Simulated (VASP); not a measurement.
Method: LDA (Ceperley-Alder, Perdew-Zunger), VASP's LDA PAW potentials (set 64) (plane waves; VASP).

VASP ran on this input.

**INCAR**
```
! general
SYSTEM =VN
PREC   =Accurate
ENCUT  =620   ! plane-wave cut-off (eV)
LREAL  =.FALSE.   ! projection in real space or not
LASPH  =.TRUE.

! electronic loop
EDIFF  =1E-6   ! SCF stop (eV)
NELM   =100   ! most electronic steps
ALGO   =Normal   ! blocked Davidson
LMAXMIX=4   ! l cut-off of mixed one-centre charges

! smearing
ISMEAR =1
SIGMA  =0.1   ! width (eV)

! ions
IBRION =2
NSW    =40   ! most ionic steps
ISIF   =3   ! ions, shape and volume
EDIFFG =-0.02   ! ionic stop
PSTRESS=200

! output
LWAVE  =.FALSE.
LCHARG =.FALSE.
```

**KPOINTS**
```
K-points
0
G
16 16 16
```

### POSCAR
```
VN
1
    0.0000000000     2.0059684944     2.0059684944
    2.0059684944     0.0000000000     2.0059684944
    2.0059684944     2.0059684944     0.0000000000
V N
1 1
Direct
  0.0000000000   0.0000000000   0.0000000000
  0.5000000000   0.5000000000   0.5000000000
```

POTCAR, in this order: V_sv N (LDA.64 set). Program: vasp_std.

Energy and stress use the plane-wave basis of the starting cell.

Task: Predict the energy per atom (σ→0), volume per atom, band gap (on the k-mesh).

Result: 
| Item | Result |
|---|---|
| energy per atom (σ→0) | -10.738 eV/atom |
| band gap (on the k-mesh) | none (metal, semimetal or under 0.01 eV) |
| volume per atom | 7.89 Å³/atom |

OSZICAR:
```
...
DAV:   3    -0.214916797850E+02    0.18244E+00   -0.50134E-01  4457   0.931E+00    0.149E+00
DAV:   4    -0.214781656654E+02    0.13514E-01   -0.73926E-02  3945   0.331E+00    0.490E-01
DAV:   5    -0.214771888419E+02    0.97682E-03   -0.45028E-03  3904   0.728E-01    0.262E-01
DAV:   6    -0.214767076160E+02    0.48123E-03   -0.21561E-03  4157   0.583E-01    0.927E-02
DAV:   7    -0.214766916352E+02    0.15981E-04   -0.15699E-04  4025   0.195E-01    0.138E-02
DAV:   8    -0.214766896456E+02    0.19896E-05   -0.70685E-06  3867   0.424E-02    0.797E-03
DAV:   9    -0.214766892934E+02    0.35212E-06   -0.15735E-06  2693   0.107E-02
   3 F= -.19507550E+02 E0= -.19507554E+02  d E =-.120633E-01
```

The compound is VN in the rock salt structure, which distorts at low temperature. This run relaxes it under an external pressure of 20 GPa. F and E0 in the last line of OSZICAR include the pressure-volume term (they are enthalpies), while the energy per atom in the table leaves it out. Symmetry was kept, so distortions that lower it aren't found. The run is not spin-polarised, so no magnetic state was tried. VASP warned that the highest band is occupied, so more bands are needed.
